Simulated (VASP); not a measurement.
# NaPF6 (P1) in VASP: single point with PBEsol

Aim: the single point of NaPF6 with PBEsol.

Program: VASP 6.6.1. These are calculated values, not measurements. Logs are shortened: lines on timing, memory, paths and dates and some standing lists are left out, and cuts for length are marked.

## (1) The cell of the first run

The typed cell holds 8 atoms: a = 4.881 Å, b = 4.952 Å, c = 5.584 Å, α = 112.76°, β = 111.15°, γ = 91.10°.

## (2) Single point, PBEsol

The input, INCAR:

```
PREC     = Accurate       # precision mode
ENCUT    = 1130           # plane-wave cutoff, eV
EDIFF    = 1E-6           # SCF threshold, eV
ISMEAR   = -1             # smearing method
SIGMA    = 0.05           # smearing width, eV
LREAL    = F              # projectors in reciprocal space
LASPH    = T              # aspherical terms in the spheres
NELM     = 120            # most SCF steps
ALGO     = Normal         # electronic algorithm
ISIF     = 2              # what is computed and relaxed
LWAVE    = F              # write WAVECAR
LCHARG   = T              # write CHGCAR
GGA      = PS             # functional
LELF     = T              # ELF
LVHAR    = T            
NBANDS   = 38             # bands
GGA_COMPAT= F
```

The input, KPOINTS:

```
Automatic mesh
0
Gamma
  4 4 4
```

The input, POSCAR:

```
NaPF6
1.0
    3.4868317378      2.6836362532      2.1137356630
   -3.5328562926      2.7648565408      2.0980192872
    0.0584469028     -5.2462274930      1.9119035017
Na P F
1 1 6
Direct
    0.6261897562      0.6294206449      0.3269921987
   -0.0134481865     -0.0109149841      0.0248404445
    0.9036697495      0.2340770787      0.2699284424
    0.2627378741      0.9397726352      0.2648433697
    0.2080818865      0.2519207601      1.0427031411
    0.0634479352      0.7435108638      0.7772698551
    0.7098820626      0.0345988638      0.7829689353
    0.7657551844      0.7277554309      0.0123675206
```

Potentials or basis: VASP PAW PBE potentials, release 64 (Na_sv, P, F).

Launch:

```
$ cat potpaw_PBE.64/Na_sv/POTCAR potpaw_PBE.64/P/POTCAR potpaw_PBE.64/F/POTCAR > POTCAR
$ mpirun -np 1 vasp_std > vasp.out
```

OUTCAR:

```text
PREC = Accurate
   ENCUT = 1130
   EDIFF = 1E-6
   ISMEAR = -1
   LREAL = F
   LASPH = T
   NELM = 120
   ISIF = 2
   GGA = PS

 ion  position               nearest neighbor table
   1  0.626  0.629  0.327-
   2  0.987  0.989  0.025-   6 1.62   7 1.62   4 1.62   5 1.63   3 1.63   8 1.63
   3  0.904  0.234  0.270-   2 1.63
   4  0.263  0.940  0.265-   2 1.62
   5  0.208  0.252  0.043-   2 1.63
   6  0.063  0.744  0.777-   2 1.62
   7  0.710  0.035  0.783-   2 1.62
   8  0.766  0.728  0.012-   2 1.63

  LATTYP: Found a triclinic cell.
 ALAT       =     4.8813704592
 B/A-ratio  =     1.4381566692
 C/A-ratio  =     1.2551824557
 COS(alpha) =     0.0038829165
 COS(beta)  =     0.4523813741
 COS(gamma) =     0.7088733173

  Lattice vectors:

 A1 = (  -3.4868317378,  -2.6836362532,  -2.1137356630)
 A2 = (  -7.0196880304,   0.0812202876,  -0.0157163758)
 A3 = (  -0.0124223480,  -0.2022653010,  -6.1236584519)

Analysis of symmetry for initial positions (statically):
=====================================================================
 Subroutine PRICEL returns:
 Original cell was already a primitive cell.

 Routine SETGRP: Setting up the symmetry group for a
 triclinic supercell.

 Subroutine GETGRP returns: Found  1 space group operations
 (whereof  1 operations were pure point group operations)
 out of a pool of  2 trial point group operations.

The static configuration has the point symmetry C_1 .

Analysis of symmetry for dynamics (positions and initial velocities):
=====================================================================
 Subroutine PRICEL returns:
 Original cell was already a primitive cell.

 Routine SETGRP: Setting up the symmetry group for a
 triclinic supercell.

 Subroutine GETGRP returns: Found  1 space group operations
 (whereof  1 operations were pure point group operations)
 out of a pool of  2 trial point group operations.

The dynamic configuration has the point symmetry C_1 .

 Subroutine INISYM returns: Found  1 space group operations
 (whereof  1 operations are pure point group operations),
 and found     1 'primitive' translations

----------------------------------------------------------------------------------------

                                     Primitive cell

  volume of cell :     114.1007

  direct lattice vectors                    reciprocal lattice vectors
     3.486831738  2.683636253  2.113735663     0.142793335  0.060272203  0.161020606
    -3.532856293  2.764856541  2.098019287    -0.142155007  0.057343576  0.161695380
     0.058446903 -5.246227493  1.911903502    -0.001874267 -0.129560636  0.167584282

  length of vectors
     4.881370459  4.952493332  5.584057123     0.223495661  0.222804237  0.211834753

  position of ions in fractional coordinates (direct lattice)
     0.626189756  0.629420645  0.326992199
     0.986551814  0.989085016  0.024840445
     0.903669749  0.234077079  0.269928442
     0.262737874  0.939772635  0.264843370
     0.208081886  0.251920760  0.042703141
     0.063447935  0.743510864  0.777269855
     0.709882063  0.034598864  0.782968935
     0.765755184  0.727755431  0.012367521

  ion indices of the primitive-cell ions
   primitive index   ion index
                 1           1
                 2           2
                 3           3
                 4           4
                 5           5
                 6           6
                 7           7
                 8           8

----------------------------------------------------------------------------------------

 KPOINTS: Automatic mesh

Automatic generation of k-mesh.
 Grid dimensions read from file:
 generate k-points for:    4    4    4

 Generating k-lattice:

  Cartesian coordinates                     Fractional coordinates (reciprocal lattice)
     0.035698334  0.015068051  0.040255152     0.250000000  0.000000000  0.000000000
    -0.035538752  0.014335894  0.040423845    -0.000000000  0.250000000  0.000000000
    -0.000468567 -0.032390159  0.041896070     0.000000000 -0.000000000  0.250000000

  Length of vectors
     0.055873915  0.055701059  0.052958688

  Shift w.r.t. Gamma in fractional coordinates (k-lattice)
     0.000000000  0.000000000  0.000000000

 Subroutine IBZKPT returns following result:
 ===========================================

 Found     36 irreducible k-points:

 Following reciprocal coordinates:
            Coordinates               Weight
  0.000000  0.000000  0.000000      1.000000
  0.250000 -0.000000 -0.000000      2.000000
  0.500000 -0.000000 -0.000000      1.000000
  0.000000  0.250000  0.000000      2.000000
  0.250000  0.250000 -0.000000      2.000000
  0.500000  0.250000 -0.000000      2.000000
[... 16 lines left out ...]
  0.000000 -0.250000  0.250000      2.000000
  0.250000 -0.250000  0.250000      2.000000
 [... further k-points ...]
   k-points           NKPTS =     36   k-points in BZ     NKDIM =     36   number of bands    NBANDS=     38
   number of dos      NEDOS =    301   number of ions     NIONS =      8
   total plane-waves  NPLWV = 186624
   dimension x,y,z NGX =    54 NGY =   54 NGZ =   64
   dimension x,y,z NGXF=   108 NGYF=  108 NGZF=  128
   ions per type =               1   1   6
   NGX,Y,Z   is equivalent  to a cutoff of  18.39, 18.13, 19.05 a.u.
   NGXF,Y,Z  is equivalent  to a cutoff of  36.78, 36.25, 38.11 a.u.
 SYSTEM =  unknown system
   PREC   = accura    normal or accurate (medium, high low for compatibility)
   ISTART =      0    job   : 0-new  1-cont  2-samecut
   ICHARG =      2    charge: 1-file 2-atom 10-const
   ISPIN  =      1    spin polarized calculation?
   LNONCOLLINEAR =      F non collinear calculations
   LSORBIT =      F    spin-orbit coupling
   LASPH  =      T    aspherical Exc in radial PAW
   ENCUT  = 1130.0 eV  83.05 Ry    9.11 a.u.  13.38 13.57 15.31*2*pi/ulx,y,z
   NELM   =    120;   NELMIN=  2; NELMDL= -5     # of ELM steps
   EDIFF  = 0.1E-05   stopping-criterion for ELM
   LREAL  =      F    real-space projection
   EDIFFG = 0.1E-04   stopping-criterion for IOM
   NSW    =      0    number of steps for IOM
   IBRION =     -1    ionic relax: 0-MD 1-quasi-New 2-CG
   NFREE  =      0    steps in history (QN), initial steepest desc. (CG)
   ISIF   =      2    stress and relaxation
   ISYM   =      2    0-nonsym 1-usesym 2-fastsym
   POTIM  = 0.5000    time-step for ionic-motion
   TEBEG  =    0.0;   TEEND  =   0.0 temperature during run
   PSTRESS=    0.0 pullay stress
   NELECT =      56.0000    total number of electrons
   NUPDOWN=      -1.0000    fix difference up-down
   EMIN   =  10.00;   EMAX   =-10.00  energy-range for DOS
   EFERMI =   0.00;   METHOD = LEGACY
   ISMEAR =    -1;   SIGMA  =   0.05  broadening in eV -4-tet -1-fermi 0-gaus
   EFERMI_NEDOS =   21; number of points for ismear=-14 and -15
   IALGO  =     38    algorithm
   IMIX   =      4    mixing-type and parameters
     AMIX     =   0.40;   BMIX     =  1.00
     AMIX_MAG =   1.60;   BMIX_MAG =  1.00
  volume/ion in A,a.u.               =      14.26        96.25
  Fermi-wavevector in a.u.,A,eV,Ry     =   1.291342  2.440283 22.688596  1.667565
  Thomas-Fermi vector in A             =   2.423118
   LORBIT       =      0    0 simple, 1 ext, 2 COOP (PROOUT), +10 PAW based schemes
   GGA     = PS    functional components
   LHFCALC =     F    Hartree Fock is set to
   AEXX    =    0.0000 exact exchange contribution
   IVDW    =     0    specifies the selected vdW correction
   LEPSILON=     F    determine dielectric tensor
   LRPA    =     F    only Hartree local field effects (RPA)
 non-spin polarized calculation
  energy-cutoff  :     1130.00
  volume of cell :      114.10
 maximum number of plane-waves:      9861
 NGX is ok and might be reduce to    54
   NGX = 27   NGY = 27   NGZ = 31

 number of electron      55.9999998 magnetization

 Free energy of the ion-electron system (eV)
  ---------------------------------------------------
  ext. energy  EPLUGINS =         0.00000000
  ---------------------------------------------------
  free energy    TOTEN  =       -40.94249495 eV

  energy without entropy =      -40.94249495  energy(sigma->0) =      -40.94249495

 E-fermi :  -1.9604     XC(G=0):  -8.1599

 val. band max:       -3.1571556709   @ k =   0.0000   0.0000   0.0000
 cond. band min:       4.1010983913   @ k =   0.0000   0.0000   0.0000
 fundamental gap:      7.2582540622
 Fermi energy:        -1.9603786894

 k-point     1 :       0.0000    0.0000    0.0000
  band No.  band energies     occupation
      1     -50.2004      2.00000
      2     -26.6307      2.00000
      3     -24.5042      2.00000
      4     -24.4777      2.00000
      5     -24.4366      2.00000
      6     -23.6376      2.00000
[... 30 lines left out ...]
     37      11.8407      0.00000
     38      12.4714      0.00000

 k-point     2 :       0.2500   -0.0000   -0.0000
  band No.  band energies     occupation
      1     -50.2003      2.00000
      2     -26.6140      2.00000
      3     -24.5222      2.00000
      4     -24.4889      2.00000
      5     -24.4440      2.00000
      6     -23.6394      2.00000
[... 30 lines left out ...]
     37      12.1905      0.00000
     38      12.4416      0.00000

 k-point     3 :       0.5000   -0.0000   -0.0000
  band No.  band energies     occupation
      1     -50.2003      2.00000
      2     -26.5968      2.00000
      3     -24.5499      2.00000
      4     -24.5025      2.00000
      5     -24.4377      2.00000
      6     -23.6486      2.00000
[... 30 lines left out ...]
     37      12.1881      0.00000
     38      12.4592      0.00000

 k-point     4 :       0.0000    0.2500    0.0000
  band No.  band energies     occupation
      1     -50.2003      2.00000
      2     -26.6133      2.00000
      3     -24.5193      2.00000
      4     -24.4969      2.00000
      5     -24.4460      2.00000
      6     -23.6425      2.00000
[... 30 lines left out ...]
     37      11.9959      0.00000
     38      12.2741      0.00000
[... 703 lines left out ...]
      4     -24.5094      2.00000
      5     -24.4541      2.00000
      6     -23.6541      2.00000
[... 30 lines left out ...]
     37      11.7633      0.00000
     38      12.5516      0.00000

 k-point    23 :       0.0000   -0.2500    0.2500
  band No.  band energies     occupation
      1     -50.2003      2.00000
      2     -26.6116      2.00000
      3     -24.5237      2.00000
      4     -24.5005      2.00000
      5     -24.4404      2.00000
      6     -23.6380      2.00000
[... 30 lines left out ...]
     37      12.0382      0.00000
     38      12.3766      0.00000

 k-point    24 :       0.2500   -0.2500    0.2500
  band No.  band energies     occupation
      1     -50.2003      2.00000
      2     -26.5941      2.00000
      3     -24.5465      2.00000
      4     -24.5033      2.00000
      5     -24.4551      2.00000
      6     -23.6399      2.00000
[... 30 lines left out ...]
     37      12.1343      0.00000
     38      12.7461      0.00000

 [... further k-points ...]
[... 5 lines left out ...]
  --------------------------------------------------------------------------------------
  -------------------------------------------------------------------------------------
  Total        0.3520893      0.3897042      0.3635095      0.0084281     -0.0292510     -0.0041369
  in kB        4.9439593      5.4721404      5.1043196      0.1183458     -0.4107355     -0.0580890
  external PRESSURE =       5.1734731 kB  Pullay stress =       0.0000000 kB

 VOLUME and BASIS-vectors are now :
 -----------------------------------------------------------------------------
  energy-cutoff  :     1130.00
  volume of cell :      114.10
      direct lattice vectors                 reciprocal lattice vectors
     3.486831738  2.683636253  2.113735663     0.142793335  0.060272203  0.161020606
    -3.532856293  2.764856541  2.098019287    -0.142155007  0.057343576  0.161695380
     0.058446903 -5.246227493  1.911903502    -0.001874267 -0.129560636  0.167584282

 POSITION                                       TOTAL-FORCE (eV/Angst)
 -----------------------------------------------------------------------------------
     -0.02112      1.70525      3.26931        -0.001060      0.000531     -0.006233
     -0.05290      5.25191      4.20792        -0.001488     -0.013174      0.018038
      2.33976      1.65620      2.91729        -0.098015     -0.065239      0.064109
     -2.38848      1.91400      3.03337         0.099646     -0.052222      0.074690
     -0.16196      1.03091      1.05001        -0.011358      0.096956      0.092560
     -2.36006     -1.85176      3.18008         0.098827      0.076474     -0.078974
      2.39877     -2.10691      3.07005        -0.097319      0.059137     -0.087403
      0.09973      4.00226      3.16909         0.010767     -0.102463     -0.076787
 -----------------------------------------------------------------------------------
    total drift:                                0.000413     -0.000467      0.001021

  FREE ENERGIE OF THE ION-ELECTRON SYSTEM (eV)
  ---------------------------------------------------
  free  energy   TOTEN  =       -40.9424949485 eV

  energy  without entropy=      -40.9424949484  energy(sigma->0) =      -40.94249495
```

Run time: 5.4 min. Hardware: 1 thread of Intel Xeon 6975P-C (Granite Rapids), shared host; peak memory 0.69 GiB.

What came out:

| Item | Value |
| --- | --- |
| Free energy | -40.9425 eV |
| Pressure | 0.5 GPa |
| Largest force | 0.148 eV/Å |
| Band gap on the k mesh | 7.26 eV |

Forces in eV/Å, atoms in the order of the input:
```
Na  -0.001  0.001 -0.006
P   -0.001 -0.013  0.018
F   -0.098 -0.065  0.064
F    0.100 -0.052  0.075
F   -0.011  0.097  0.093
F    0.099  0.076 -0.079
F   -0.097  0.059 -0.087
F    0.011 -0.102 -0.077
```

Caveat: the PAW data sets were made with another functional, which shifts forces and pressure a little.
